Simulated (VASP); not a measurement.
All values below come from optB88-vdW, VASP's PBE PAW potentials (set 64) (plane waves; VASP 6.6.1).

VASP ran on this input.

### POSCAR
```
ZrSe2
1
    1.9375902054    -3.3560049178     0.0000000000
    1.9375902054     3.3560049178     0.0000000000
    0.0000000000     0.0000000000     6.3067547890
Zr Se
1 2
Direct
  0.0000000000   0.0000000000   0.0000000000
  0.3333330000   0.6666670000   0.2564794295
  0.6666670000   0.3333330000   0.7435205705
```

INCAR:
```
AGGAC = 0.0
ALGO = Normal
EDIFF = 1E-7
EDIFFG = -0.01
ENCUT = 520
GGA = BO
IBRION = 2
ISIF = 4
ISMEAR = 0
LASPH = .TRUE.
LCHARG = .FALSE.
LMAXMIX = 4
LREAL = .FALSE.
LUSE_VDW = .TRUE.
LWAVE = .FALSE.
NELM = 100
NSW = 30
PARAM1 = 0.1833333333
PARAM2 = 0.22
PREC = Accurate
SIGMA = 0.05
SYSTEM = ZrSe2
```

**KPOINTS**
```
Automatic mesh
0
Gamma
7 7 4
0 0 0
```

POTCAR, in this order: Zr_sv Se (PBE.64 set). Program: vasp_std.

The run wrote:

File OSZICAR:
```
       N       E                     dE             d eps       ncg     rms          rms(c)
DAV:   1     0.183175932247E+03    0.18318E+03   -0.11650E+04   896   0.135E+03
DAV:   2    -0.488663830523E+01   -0.18806E+03   -0.18608E+03  1184   0.299E+02
DAV:   3    -0.154234332015E+02   -0.10537E+02   -0.10522E+02  1624   0.666E+01
DAV:   4    -0.156303005612E+02   -0.20687E+00   -0.20680E+00  1176   0.855E+00
DAV:   5    -0.156349358122E+02   -0.46353E-02   -0.46351E-02  1424   0.964E-01    0.115E+01
DAV:   6    -0.136656261982E+02    0.19693E+01   -0.10673E+01  1056   0.155E+01    0.455E+00
DAV:   7    -0.136254622029E+02    0.40164E-01   -0.57395E-01  1176   0.451E+00    0.239E+00
DAV:   8    -0.136239958404E+02    0.14664E-02   -0.10472E-01  1248   0.207E+00    0.516E-01
DAV:   9    -0.136263335277E+02   -0.23377E-02   -0.88877E-03  1208   0.753E-01    0.221E-01
DAV:  10    -0.136267417756E+02   -0.40825E-03   -0.97388E-04  1376   0.285E-01    0.768E-02
DAV:  11    -0.136267293513E+02    0.12424E-04   -0.57459E-05  1160   0.497E-02    0.219E-02
DAV:  12    -0.136267339630E+02   -0.46117E-05   -0.16801E-05  1200   0.314E-02    0.961E-03
DAV:  13    -0.136267340847E+02   -0.12174E-06   -0.15260E-06  1184   0.995E-03    0.307E-03
DAV:  14    -0.136267341455E+02   -0.60745E-07   -0.11710E-07   928   0.240E-03
   1 F= -.13626734E+02 E0= -.13626734E+02  d E =-.136267E+02
       N       E                     dE             d eps       ncg     rms          rms(c)
DAV:   1    -0.136468451660E+02   -0.20111E-01   -0.14425E+00   896   0.634E+00    0.615E-01
DAV:   2    -0.136505514271E+02   -0.37063E-02   -0.61809E-02  1016   0.129E+00    0.236E-01
DAV:   3    -0.136502985527E+02    0.25287E-03   -0.11294E-03  1312   0.211E-01    0.151E-01
DAV:   4    -0.136502291157E+02    0.69437E-04   -0.72618E-04  1056   0.158E-01    0.225E-02
DAV:   5    -0.136502244852E+02    0.46306E-05   -0.72165E-05  1080   0.515E-02    0.126E-02
DAV:   6    -0.136502242575E+02    0.22764E-06   -0.13153E-05  1160   0.202E-02    0.835E-03
DAV:   7    -0.136502245537E+02   -0.29617E-06   -0.18296E-06  1072   0.834E-03    0.215E-03
DAV:   8    -0.136502245385E+02    0.15225E-07   -0.70251E-08   584   0.187E-03
   2 F= -.13650225E+02 E0= -.13650225E+02  d E =-.234904E-01
       N       E                     dE             d eps       ncg     rms          rms(c)
DAV:   1    -0.136568548824E+02   -0.66303E-02   -0.27819E+00   896   0.880E+00    0.885E-01
DAV:   2    -0.136638814358E+02   -0.70266E-02   -0.11866E-01   992   0.179E+00    0.342E-01
DAV:   3    -0.136633691011E+02    0.51233E-03   -0.22319E-03  1296   0.296E-01    0.220E-01
DAV:   4    -0.136632246970E+02    0.14440E-03   -0.14677E-03  1016   0.224E-01    0.319E-02
DAV:   5    -0.136632149224E+02    0.97746E-05   -0.14417E-04  1064   0.730E-02    0.178E-02
DAV:   6    -0.136632139129E+02    0.10095E-05   -0.26579E-05  1136   0.289E-02    0.117E-02
DAV:   7    -0.136632142714E+02   -0.35857E-06   -0.37013E-06  1096   0.117E-02    0.291E-03
DAV:   8    -0.136632142554E+02    0.16054E-07   -0.15436E-07   696   0.266E-03
   3 F= -.13663214E+02 E0= -.13663214E+02  d E =-.364801E-01
       N       E                     dE             d eps       ncg     rms          rms(c)
DAV:   1    -0.136893764590E+02   -0.26162E-01   -0.12552E+00   896   0.863E+00    0.775E-01
DAV:   2    -0.136725832935E+02    0.16793E-01   -0.79179E-02  1048   0.171E+00    0.381E-01
DAV:   3    -0.136696452667E+02    0.29380E-02   -0.61470E-03  1152   0.517E-01    0.166E-01
DAV:   4    -0.136689765192E+02    0.66875E-03   -0.19314E-03  1248   0.299E-01    0.502E-02
DAV:   5    -0.136689726555E+02    0.38636E-05   -0.27461E-04  1136   0.980E-02    0.232E-02
DAV:   6    -0.136689662690E+02    0.63866E-05   -0.33839E-05  1160   0.322E-02    0.112E-02
DAV:   7    -0.136689668920E+02   -0.62302E-06   -0.79366E-06  1144   0.162E-02    0.276E-03
DAV:   8    -0.136689669878E+02   -0.95771E-07   -0.48090E-07  1008   0.480E-03
   4 F= -.13668967E+02 E0= -.13668967E+02  d E =-.575273E-02
       N       E                     dE             d eps       ncg     rms          rms(c)
DAV:   1    -0.136848278920E+02   -0.15861E-01   -0.86390E-01   896   0.716E+00    0.643E-01
DAV:   2    -0.136731285894E+02    0.11699E-01   -0.55363E-02  1056   0.142E+00    0.317E-01
DAV:   3    -0.136711008659E+02    0.20277E-02   -0.42309E-03  1152   0.430E-01    0.138E-01
DAV:   4    -0.136706263133E+02    0.47455E-03   -0.13581E-03  1248   0.251E-01    0.422E-02
DAV:   5    -0.136706230208E+02    0.32925E-05   -0.18893E-04  1128   0.820E-02    0.192E-02
DAV:   6    -0.136706186716E+02    0.43492E-05   -0.23158E-05  1152   0.266E-02    0.932E-03
DAV:   7    -0.136706190988E+02   -0.42719E-06   -0.54487E-06  1136   0.134E-02    0.229E-03
DAV:   8    -0.136706191625E+02   -0.63657E-07   -0.32589E-07   896   0.397E-03
   5 F= -.13670619E+02 E0= -.13670619E+02  d E =-.740491E-02
       N       E                     dE             d eps       ncg     rms          rms(c)
DAV:   1    -0.136707710828E+02   -0.15198E-03   -0.84245E-03   896   0.708E-01    0.631E-02
DAV:   2    -0.136706567429E+02    0.11434E-03   -0.53270E-04  1056   0.141E-01    0.312E-02
DAV:   3    -0.136706370598E+02    0.19683E-04   -0.41856E-05  1160   0.429E-02    0.135E-02
DAV:   4    -0.136706326591E+02    0.44007E-05   -0.12788E-05  1232   0.245E-02    0.414E-03
DAV:   5    -0.136706326708E+02   -0.11694E-07   -0.17607E-06  1128   0.798E-03    0.186E-03
DAV:   6    -0.136706326365E+02    0.34319E-07   -0.19931E-07   704   0.254E-03
   6 F= -.13670633E+02 E0= -.13670633E+02  d E =-.741838E-02
       N       E                     dE             d eps       ncg     rms          rms(c)
DAV:   1    -0.136706595984E+02   -0.26928E-04   -0.18148E-03   896   0.328E-01    0.293E-02
DAV:   2    -0.136706352876E+02    0.24311E-04   -0.11298E-04  1056   0.648E-02    0.146E-02
DAV:   3    -0.136706308925E+02    0.43950E-05   -0.90628E-06  1160   0.199E-02    0.627E-03
DAV:   4    -0.136706298598E+02    0.10327E-05   -0.27177E-06  1264   0.113E-02    0.192E-03
DAV:   5    -0.136706298233E+02    0.36559E-07   -0.36216E-07   864   0.367E-03
   7 F= -.13670630E+02 E0= -.13670630E+02  d E =-.741557E-02
       N       E                     dE             d eps       ncg     rms          rms(c)
DAV:   1    -0.136706478832E+02   -0.18023E-04   -0.27470E-03   896   0.274E-01    0.267E-02
DAV:   2    -0.136706546667E+02   -0.67835E-05   -0.11466E-04   984   0.560E-02    0.108E-02
DAV:   3    -0.136706544130E+02    0.25371E-06   -0.22107E-06  1304   0.932E-03    0.684E-03
DAV:   4    -0.136706545689E+02   -0.15591E-06   -0.12000E-06  1056   0.650E-03    0.931E-04
DAV:   5    -0.136706545723E+02   -0.34097E-08   -0.11229E-07   552   0.211E-03
   8 F= -.13670655E+02 E0= -.13670655E+02  d E =-.247491E-04
```

File OUTCAR:
```
------------------------ aborting loop because EDIFF is reached ----------------------------------------
  FORCE on cell =-STRESS in cart. coord.  units (eV):
  Direction    XX          YY          ZZ          XY          YZ          ZX
  --------------------------------------------------------------------------------------
  Total       -0.6277568     -0.6277568     -0.6181508      0.0000000      0.0000000      0.0000000
  in kB      -12.2625706    -12.2625718    -12.0749285      0.0000000      0.0000000      0.0000000
  external PRESSURE =     -12.2000236 kB  Pullay stress =       0.0000000 kB
  volume of cell :       82.02
      direct lattice vectors                 reciprocal lattice vectors
     1.913980538 -3.315111702  0.000000000     0.261235676 -0.150824480 -0.000000000
     1.913980538  3.315111702 -0.000000000     0.261235676  0.150824480  0.000000000
    -0.000000000 -0.000000000  6.463306937     0.000000000  0.000000000  0.154719559
  FREE ENERGIE OF THE ION-ELECTRON SYSTEM (eV)
  ---------------------------------------------------
  free  energy   TOTEN  =       -13.6706545723 eV

  energy  without entropy=      -13.6706545723  energy(sigma->0) =      -13.67065457

 reached required accuracy - stopping structural energy minimisation
```
(Selected blocks of OUTCAR.)

File CONTCAR:
```
ZrSe2
   1.00000000000000
     1.9139805381018304   -3.3151117024790810    0.0000000000000000
     1.9139805381018304    3.3151117024790810   -0.0000000000000000
    -0.0000000000000000   -0.0000000000000000    6.4633069370283387
  Zr              Se
     1     2
Direct
     0.0000000000000000    1.0000000000000000    1.0000000000000000
     0.3333330000000032    0.6666669999999968    0.2448374961170550
     0.6666669999999968    0.3333330000000032    0.7551625038829449
```

The compound is ZrSe2 in the 1T layered structure. This cell is one point of a volume scan, at 1.06 of the reference volume. Symmetry was kept, so distortions that lower it aren't found.
